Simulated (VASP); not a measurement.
ScZn (CsCl type):

```xyz
2
Lattice="3.2613 0.0000 0.0000 0.0000 3.2613 0.0000 0.0000 0.0000 3.2613" Properties=species:S:1:pos:R:3 pbc="T T T"
Sc    0.0000    0.0000    0.0000
Zn    1.6307    1.6307    1.6307
```

* Program: VASP 6.6.1
* Task: relaxation of cell and atoms
* Functional: r2SCAN
* Potentials or basis: VASP PAW PBE potentials, release 64 (Sc_sv, Zn)
* Cutoff: 600 eV
* k mesh: 11 × 11 × 11
* Occupations: fermi-dirac, width 0.05 eV
* Spin: no spin polarisation

At the start: pressure 6.5 GPa; volume 17.34 Å³/atom.

Q: How do energy, volume and symmetry change on relaxing?

A: Over 4 steps the energy falls by 22.4 meV/atom and the volume is 18.55 Å³/atom (+7.0 %); space group Pm-3m (No. 221, to 0.1 Å) before and after.

Step by step:
| step | energy change (eV) | largest force (eV/Å) | pressure (GPa) | volume (Å³) |
| --- | --- | --- | --- | --- |
| 1 | 0.0000 | 0.0000 | 6.45 | 34.69 |
| 2 | -0.0345 | 0.0000 | -2.45 | 38.32 |
| 3 | -0.0448 | 0.0000 | 0.10 | 37.06 |
| 4 | -0.0448 | 0.0000 | -0.01 | 37.11 |

Final structure:
```cif
data_structure
_symmetry_space_group_name_H-M 'P 1'
_symmetry_Int_Tables_number 1
_cell_length_a 3.3354
_cell_length_b 3.3354
_cell_length_c 3.3354
_cell_angle_alpha 90.000
_cell_angle_beta 90.000
_cell_angle_gamma 90.000
_cell_volume 37.11
loop_
_atom_site_label
_atom_site_type_symbol
_atom_site_fract_x
_atom_site_fract_y
_atom_site_fract_z
_atom_site_occupancy
Sc1 Sc 0.00000 0.00000 0.00000 1
Zn1 Zn 0.50000 0.50000 0.50000 1
```

Caveat: the PAW data sets were made with another functional, which shifts forces and pressure a little.

Cost: the r2SCAN cell relaxation behind this (2 atoms in its input) took 2.9 min on one MPI rank of Intel Xeon 6975P-C (Granite Rapids). Command: `mpirun -np 1 vasp_std > vasp.out`. The host was shared, so the time is rough.
